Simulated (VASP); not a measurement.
OSZICAR of a VASP run on Tm (hcp):

File OSZICAR:
```
       N       E                     dE             d eps       ncg     rms          rms(c)
DAV:   1     0.685441875497E+02    0.68544E+02   -0.84232E+03  1976   0.130E+03
DAV:   2     0.988805320605E+00   -0.67555E+02   -0.66663E+02  2058   0.390E+02
DAV:   3    -0.340031600383E+01   -0.43891E+01   -0.40282E+01  3214   0.611E+01
DAV:   4    -0.353116721275E+01   -0.13085E+00   -0.12619E+00  3152   0.880E+00
DAV:   5    -0.353355451489E+01   -0.23873E-02   -0.23887E-02  2860   0.103E+00    0.228E+01
DAV:   6    -0.354972877759E+01   -0.16174E-01   -0.26504E-02  3215   0.181E+00    0.136E+01
DAV:   7    -0.356949122562E+01   -0.19762E-01   -0.54971E-02  3079   0.261E+00    0.343E-01
DAV:   8    -0.356993750261E+01   -0.44628E-03   -0.33759E-03  2613   0.498E-01    0.863E-02
DAV:   9    -0.357005298729E+01   -0.11548E-03   -0.23962E-04  2458   0.149E-01    0.284E-02
DAV:  10    -0.357006972503E+01   -0.16738E-04   -0.53792E-05  2761   0.656E-02    0.414E-02
DAV:  11    -0.357007060855E+01   -0.88352E-06   -0.60760E-06  2511   0.221E-02    0.171E-03
DAV:  12    -0.357007096689E+01   -0.35833E-06   -0.58381E-07  2913   0.641E-03    0.135E-03
DAV:  13    -0.357007096972E+01   -0.28283E-08   -0.11319E-08  1498   0.918E-04
   1 F= -.35700710E+01 E0= -.35692849E+01  d E =-.357007E+01
       N       E                     dE             d eps       ncg     rms          rms(c)
DAV:   1    -0.357066047526E+01   -0.58951E-03   -0.18349E-02  2156   0.107E+00    0.105E-01
DAV:   2    -0.357040817191E+01    0.25230E-03   -0.65693E-04  2984   0.337E-01    0.597E-02
DAV:   3    -0.357026793919E+01    0.14023E-03   -0.15001E-04  3054   0.116E-01    0.297E-02
DAV:   4    -0.357026910349E+01   -0.11643E-05   -0.23778E-05  2806   0.390E-02    0.126E-02
DAV:   5    -0.357026894790E+01    0.15559E-06   -0.91047E-07  3027   0.100E-02    0.851E-04
DAV:   6    -0.357026892602E+01    0.21881E-07   -0.89797E-08  1389   0.274E-03
   2 F= -.35702689E+01 E0= -.35695187E+01  d E =-.197956E-03
       N       E                     dE             d eps       ncg     rms          rms(c)
DAV:   1    -0.357049614810E+01   -0.22720E-03   -0.86554E-03  2091   0.734E-01    0.721E-02
DAV:   2    -0.357037696138E+01    0.11919E-03   -0.31148E-04  2972   0.232E-01    0.410E-02
DAV:   3    -0.357031053786E+01    0.66424E-04   -0.71231E-05  3044   0.803E-02    0.204E-02
DAV:   4    -0.357031114260E+01   -0.60473E-06   -0.11285E-05  2767   0.269E-02    0.869E-03
DAV:   5    -0.357031107267E+01    0.69930E-07   -0.42466E-07  2381   0.708E-03
   3 F= -.35703111E+01 E0= -.35695874E+01  d E =-.240103E-03
```

Question: Which electronic solver shows in the log?

Answer: It is blocked Davidson (ALGO = Normal, or the opening steps of other solvers). The INCAR had ALGO = Normal.

Question: Can the final energy be trusted as converged?

Answer: The run converged. It stopped with EDIFF = 1E-7, NELM = 100, NSW = 30 and EDIFFG = -0.01 after 3 ionic steps (optB88-vdW, plane waves, VASP's PBE PAW potentials (set 64)). The 4f electrons are frozen in the core of the lanthanide potential, so the 4f levels and their magnetism are missing.

The solid is the metal Tm in the hcp structure. This cell is one point of a volume scan, at 1.06 of the reference volume. Symmetry was kept, so distortions that lower it aren't found.
